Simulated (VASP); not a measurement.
Level of theory: PBEsol GGA, VASP's PBE PAW potentials (set 64) (plane waves; VASP).

A VASP calculation is set up with these files.

### INCAR
```
SYSTEM=MgF2
PREC=Accurate; ENCUT=620; LREAL=.FALSE.
LASPH=.TRUE.
EDIFF=1E-6; NELM=100; ALGO=Normal
ISMEAR=0; SIGMA=0.05
GGA=PS
IBRION=2; NSW=40; ISIF=3
EDIFFG=-0.02; PSTRESS=200
LWAVE=.FALSE.; LCHARG=.FALSE.
```

**POSCAR**
```
MgF2
1
    4.4901665003     0.0000000000     0.0000000000
    0.0000000000     4.4901665003     0.0000000000
    0.0000000000     0.0000000000     2.9809938397
Mg F
2 4
Direct
  0.0000000000   0.0000000000   0.0000000000
  0.5000000000   0.5000000000   0.5000000000
  0.3021174352   0.3021174352   0.0000000000
  0.8021174352   0.1978825648   0.5000000000
  0.1978825648   0.8021174352   0.5000000000
  0.6978825648   0.6978825648   0.0000000000
```

### KPOINTS
```
K-points
0
Gamma
 5 5 7
0 0 0
```

POTCAR, in this order: Mg F (PBE.64 set). Program: vasp_std.

Energy and stress use the plane-wave basis of the starting cell.

Q: Predict the energy per atom (σ→0), volume per atom, band gap (on the k-mesh).

A: 
The energy per atom (σ→0) is -5.351 eV/atom and the band gap (on the k-mesh) is 7.95 eV. The volume per atom comes out as 9.41 Å^3/atom.

OSZICAR:
```
...
   4 F= -.25055619E+02 E0= -.25055619E+02  d E =-.115133E+00
       N       E                     dE             d eps       ncg     rms          rms(c)
DAV:   1    -0.321072445913E+02    0.31313E-02   -0.63838E-01   960   0.747E+00    0.270E-01
DAV:   2    -0.321076739639E+02   -0.42937E-03   -0.13117E-02  1100   0.100E+00    0.145E-01
DAV:   3    -0.321072980097E+02    0.37595E-03   -0.27541E-04  1080   0.203E-01    0.490E-02
DAV:   4    -0.321072533582E+02    0.44651E-04   -0.11365E-04  1076   0.113E-01    0.808E-03
DAV:   5    -0.321072539950E+02   -0.63676E-06   -0.93204E-06  1048   0.256E-02
   5 F= -.25056776E+02 E0= -.25056776E+02  d E =-.115675E-02
```

The compound is MgF2 in the rutile structure. This run relaxes it under an external pressure of 20 GPa. Symmetry was kept, so distortions that lower it aren't found.
